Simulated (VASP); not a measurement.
Level of theory: eigenvalue-self-consistent GW0 on PBE orbitals, VASP's PBE PAW potentials (set 64) (plane waves; VASP 6.6.1).

Input for VASP

**POSCAR**
```
CdS
1
    0.0000000000     2.9100000000     2.9100000000
    2.9100000000     0.0000000000     2.9100000000
    2.9100000000     2.9100000000     0.0000000000
Cd S
1 1
Direct
  0.0000000000   0.0000000000   0.0000000000
  0.2500000000   0.2500000000   0.2500000000
```

### INCAR
```
SYSTEM = CdS
PREC = Normal
ENCUT = 500
ALGO = EVGW0
LREAL = .FALSE.
LASPH = .TRUE.
ISMEAR = 0
SIGMA = 0.01
GGA = PE
LWAVE = .FALSE.
LCHARG = .FALSE.
NELMGW = 4
NBANDS = 160
NOMEGA = 64
ENCUTGW = 200
NBANDSGW = 21
LSPECTRALGW = .TRUE.
```

File KPOINTS:
```
kpoints
0
Gamma
  4 4 4
0 0 0
```

POTCAR, in this order: Cd_sv_GW S_GW (PBE.64 set). Program: vasp_std. Read from the step before: WAVECAR, WAVEDER.

Task: What will the output report for the number of irreducible k-points (NKPTS), largest plane-wave count, number of space-group operations, FFT grid (NGX, NGY, NGZ)?

Result: 
```
Property                                       Value
--------------------------------------  ------------
number of irreducible k-points (NKPTS)             8
largest plane-wave count                        1283
number of space-group operations                  24
FFT grid (NGX, NGY, NGZ)                24 × 24 × 24
```

The compound is CdS in the zinc blende structure, a metastable form; wurtzite is the usual one. The cell was not relaxed at this level. The k-mesh is coarse (spacing up to 0.47 per Å, 2π included), so quasiparticle energies from this run may not be converged in it; the setup counts above are exact for this input.
